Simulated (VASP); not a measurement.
Given:

```xyz
8
Lattice="4.5121 0.0000 0.0000 0.0000 4.5121 0.0000 0.0000 0.0000 4.5121" Properties=species:S:1:pos:R:3 pbc="T T T"
Mn     3.8956     2.8725     1.6395
Mn     1.6395     3.8956     2.8725
Mn     0.6165     0.6165     0.6165
Mn     2.8725     1.6395     3.8956
Si     0.6985     1.5576     2.9545
Si     2.9545     0.6985     1.5576
Si     3.8136     3.8136     3.8136
Si     1.5576     2.9545     0.6985
```
Starting moments (μB, in the order of the record's atoms Mn Mn Mn Mn Si Si Si Si): 1.1 1.1 1.1 1.1 0.0 0.0 0.0 0.0.

These are PBE GGA, VASP's PBE PAW potentials (set 64) (plane waves; VASP) values and carry that method's errors. Run with 480 eV cut-off, 10×10×10 Γ-centred mesh, first-order Methfessel-Paxton smearing of 0.10 eV, potentials Mn_pv Si.

The moments were started parallel, and other spin orders were not tried in this run.

Each row applies one change to this cell, which was relaxed at other settings and keeps the small stress of the first row; at a fixed cut-off the stress holds a Pulay part, so it need not integrate to ΔE exactly. Stress is in GPa, positive when the cell is compressed.

```json
[
 {"change": "none", "ΔE (meV/atom)": "0.0", "σxx": "0.64", "σyy": "0.64", "σzz": "0.64", "largest shear component, with its sign (GPa)": "0.00", "largest force (eV/Å)": "0.006", "moment (μB)": "3.99"},
 {"change": "uniaxial strain of -1.0 % along z with the ions relaxed", "ΔE (meV/atom)": "2.1", "σxx": "1.82", "σyy": "1.83", "σzz": "4.74", "largest shear component, with its sign (GPa)": "0.00", "largest force (eV/Å)": "0.002", "moment (μB)": "3.96"},
 {"change": "uniaxial strain of +1.5 % along z with the ions relaxed", "ΔE (meV/atom)": "2.1", "σxx": "-1.07", "σyy": "-1.05", "σzz": "-5.04", "largest shear component, with its sign (GPa)": "0.00", "largest force (eV/Å)": "0.003", "moment (μB)": "4.00"},
 {"change": "uniaxial strain of -1.5 % along z with the ions relaxed", "ΔE (meV/atom)": "___", "σxx": "___", "σyy": "___", "σzz": "___", "largest shear component, with its sign (GPa)": "___", "largest force (eV/Å)": "___", "moment (μB)": "___"},
 {"change": "uniaxial strain of +2.0 % along z with the ions relaxed", "ΔE (meV/atom)": "4.1", "σxx": "-1.60", "σyy": "-1.57", "σzz": "-6.79", "largest shear component, with its sign (GPa)": "0.00", "largest force (eV/Å)": "0.005", "moment (μB)": "4.00"},
 {"change": "uniaxial strain of -2.0 % along z with the ions relaxed", "ΔE (meV/atom)": "7.2", "σxx": "3.09", "σyy": "3.12", "σzz": "9.10", "largest shear component, with its sign (GPa)": "0.00", "largest force (eV/Å)": "0.002", "moment (μB)": "3.89"},
 {"change": "uniaxial strain of +2.5 % along z with the ions relaxed", "ΔE (meV/atom)": "6.8", "σxx": "-2.13", "σyy": "-2.09", "σzz": "-8.48", "largest shear component, with its sign (GPa)": "0.00", "largest force (eV/Å)": "0.003", "moment (μB)": "4.00"},
 {"change": "uniaxial strain of -2.5 % along z with the ions relaxed", "ΔE (meV/atom)": "10.9", "σxx": "3.72", "σyy": "3.78", "σzz": "11.35", "largest shear component, with its sign (GPa)": "0.00", "largest force (eV/Å)": "0.002", "moment (μB)": "3.84"},
 {"change": "uniaxial strain of +3.0 % along z with the ions relaxed", "ΔE (meV/atom)": "___", "σxx": "___", "σyy": "___", "σzz": "___", "largest shear component, with its sign (GPa)": "___", "largest force (eV/Å)": "___", "moment (μB)": "___"}
]
```

Some entries are withheld; supply them.

- uniaxial strain of +3.0 % along z with the ions relaxed, ΔE (meV/atom): 10.0
- uniaxial strain of +3.0 % along z with the ions relaxed, σxx: -2.62
- uniaxial strain of +3.0 % along z with the ions relaxed, σyy: -2.57
- uniaxial strain of +3.0 % along z with the ions relaxed, σzz: -10.09
- uniaxial strain of +3.0 % along z with the ions relaxed, largest shear component, with its sign (GPa): 0.00
- uniaxial strain of +3.0 % along z with the ions relaxed, largest force (eV/Å): 0.003
- uniaxial strain of +3.0 % along z with the ions relaxed, moment (μB): 4.00
- uniaxial strain of -1.5 % along z with the ions relaxed, ΔE (meV/atom): 4.3
- uniaxial strain of -1.5 % along z with the ions relaxed, σxx: 2.45
- uniaxial strain of -1.5 % along z with the ions relaxed, σyy: 2.47
- uniaxial strain of -1.5 % along z with the ions relaxed, σzz: 6.89
- uniaxial strain of -1.5 % along z with the ions relaxed, largest shear component, with its sign (GPa): 0.00
- uniaxial strain of -1.5 % along z with the ions relaxed, largest force (eV/Å): 0.003
- uniaxial strain of -1.5 % along z with the ions relaxed, moment (μB): 3.93

Failed runs are left out, and for metals the shear rows, which the mesh's noise covers.

The compound is MnSi in the B20 structure.
